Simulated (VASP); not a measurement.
Method: PBE GGA, VASP's PBE PAW potentials (set 64) (plane waves; VASP).

Input for VASP

### KPOINTS
```
Automatic mesh
0
Gamma
14 14 2
0 0 0
```

**INCAR**
```
SYSTEM = Ag, (111) planes slid
PREC = Normal
ENCUT = 400
EDIFF = 1E-5
NELM = 100
ALGO = Normal
LREAL = Auto
LASPH = .TRUE.
ISMEAR = 1
SIGMA = 0.1
GGA = PE
LMAXMIX = 4
LWAVE = .TRUE.
LCHARG = .FALSE.
NELMIN = 4
SYMPREC = 1E-4
IBRION = 2
ISIF = 2
NSW = 0
EDIFFG = -0.03
```

File POSCAR:
```
Ag, (111) planes slid
1.0
  2.8920670000   0.0000000000   0.0000000000
 -1.4460330000   2.5046030000   0.0000000000
  1.2652790000   0.7305090000  21.2522630000
Ag
9
Cartesian
  0.0000007230   0.0000004174   0.0021252263
  1.4460345195   0.8348681653   2.3634854205
 -0.0000015761   1.6697359132   4.7248456147
  2.8920652204   0.0000006610   7.0862058089
  1.4460320169   0.8348684089   9.4475660031
  0.0000015247   1.6697343827  11.8089474495
  2.8920683212  -0.0000008694  14.1703076437
  1.4460351177   0.8348668785  16.5316678379
 -0.0000009779   1.6697346263  18.8930280321
```

POTCAR, in this order: Ag (PBE.64 set). Program: vasp_std.

Output

### OSZICAR
```
       N       E                     dE             d eps       ncg     rms          rms(c)
DAV:   1     0.620190470756E+03    0.62019E+03   -0.43641E+04 13612   0.135E+03
DAV:   2    -0.896264202885E+01   -0.62915E+03   -0.59893E+03 13830   0.340E+02
DAV:   3    -0.265150475419E+02   -0.17552E+02   -0.17303E+02 14773   0.613E+01
DAV:   4    -0.266452398935E+02   -0.13019E+00   -0.13000E+00 14310   0.502E+00
DAV:   5    -0.266463250203E+02   -0.10851E-02   -0.10850E-02 14536   0.490E-01    0.156E+01
DAV:   6    -0.244563197923E+02    0.21900E+01   -0.76997E+00 13960   0.160E+01    0.101E+01
DAV:   7    -0.243994861261E+02    0.56834E-01   -0.32345E-01 14538   0.537E+00    0.526E+00
DAV:   8    -0.249639944546E+02   -0.56451E+00   -0.48820E+00 15474   0.247E+01    0.303E+00
DAV:   9    -0.243551728305E+02    0.60882E+00   -0.25881E+00 17134   0.163E+01    0.291E-01
DAV:  10    -0.243586091235E+02   -0.34363E-02   -0.43004E-02 14282   0.110E+00    0.152E-01
DAV:  11    -0.243585024554E+02    0.10667E-03   -0.75985E-04 14244   0.180E-01    0.827E-02
DAV:  12    -0.243585456385E+02   -0.43183E-04   -0.23859E-04 14455   0.119E-01    0.531E-02
DAV:  13    -0.243585152306E+02    0.30408E-04   -0.11800E-04  8722   0.130E-01    0.176E-02
DAV:  14    -0.243585115365E+02    0.36941E-05   -0.17908E-05  8557   0.422E-02
   1 F= -.24358512E+02 E0= -.24358448E+02  d E =-.190742E-03
```

OUTCAR:
```
------------------------ aborting loop because EDIFF is reached ----------------------------------------
  FORCE on cell =-STRESS in cart. coord.  units (eV):
  Direction    XX          YY          ZZ          XY          YZ          ZX
  --------------------------------------------------------------------------------------
  Total        3.9261767      4.0088066      3.3526032     -0.0715601      0.1072810      0.1858198
  in kB       40.8627879     41.7227816     34.8931604     -0.7447819      1.1165568      1.9339717
  external PRESSURE =      39.1595766 kB  Pullay stress =       0.0000000 kB
  volume of cell :      153.94
      direct lattice vectors                 reciprocal lattice vectors
     2.892067000  0.000000000  0.000000000     0.345773455  0.199632368 -0.027448048
    -1.446033000  2.504603000  0.000000000     0.000000000  0.399264874 -0.013724025
     1.265279000  0.730509000 21.252263000     0.000000000  0.000000000  0.047053813
 POSITION                                       TOTAL-FORCE (eV/Angst)
 -----------------------------------------------------------------------------------
      1.44603      2.50460      0.00213         0.060883      0.035151      0.059619
      1.44603      0.83487      2.36349         0.002133      0.001232      0.019387
     -0.00000      1.66974      4.72485        -0.000619     -0.000357     -0.000654
      1.44603      2.50460      7.08621         0.001157      0.000668     -0.001220
      1.44603      0.83487      9.44757         0.000000      0.000000      0.000000
      0.00000      1.66973     11.80895        -0.001157     -0.000668      0.001220
      1.44604      2.50460     14.17031         0.000619      0.000357      0.000654
      1.44604      0.83487     16.53167        -0.002133     -0.001232     -0.019387
      2.89207      1.66973     18.89303        -0.060883     -0.035151     -0.059619
 -----------------------------------------------------------------------------------
    total drift:                               -0.000289     -0.000168      0.002584
  FREE ENERGIE OF THE ION-ELECTRON SYSTEM (eV)
  ---------------------------------------------------
  free  energy   TOTEN  =       -24.3585115365 eV

  energy  without entropy=      -24.3583207949  energy(sigma->0) =      -24.35844796
```
(Selected blocks of OUTCAR.)

**OUTCAR**
```
 val. band max:        8.3500914375   @ k =   0.0000   0.3571   0.5000

 cond. band min:       8.3749783222   @ k =   0.3571   0.1429   0.0000


 Fermi energy:         8.3667454918

 k-point     1 :       0.0000    0.0000    0.0000
  band No.  band energies     occupation
      1       0.6414      2.00000
      2       1.0152      2.00000
      3       1.0194      2.00000
      4       1.8655      2.00000
      5       1.8660      2.00000
      6       2.0287      2.00000
      7       2.0313      2.00000
      8       2.1290      2.00000
      9       2.1314      2.00000
     10       3.4714      2.00000
     11       3.5173      2.00000
     12       3.5617      2.00000
     13       3.5774      2.00000
     14       3.5904      2.00000
     15       3.5999      2.00000
     16       3.6007      2.00000
     17       3.6130      2.00000
     18       3.6165      2.00000
     19       3.6199      2.00000
     20       3.6446      2.00000
     21       3.6506      2.00000
     22       3.6552      2.00000
     23       3.6601      2.00000
     24       3.6822      2.00000
     25       3.7267      2.00000
     26       3.7475      2.00000
     27       3.7602      2.00000
     28       3.7649      2.00000
     29       3.7760      2.00000
     30       3.7797      2.00000
     31       3.8349      2.00000
     32       3.8592      2.00000
     33       4.3706      2.00000
     34       4.5192      2.00000
     35       4.6010      2.00000
     36       4.6023      2.00000
     37       4.6056      2.00000
     38       4.6066      2.00000
     39       4.6927      2.00000
     40       4.7248      2.00000
     41       4.7349      2.00000
     42       4.7399      2.00000
     43       4.9859      2.00000
     44       5.0665      2.00000
     45       5.0743      2.00000
     46       5.0790      2.00000
     47       5.0824      2.00000
     48       5.1189      2.00000
     49       5.2789      2.00000
     50       5.3663      2.00000
     51       5.3668      2.00000
...
```

The cell is a supercell, built from Ag (fcc).
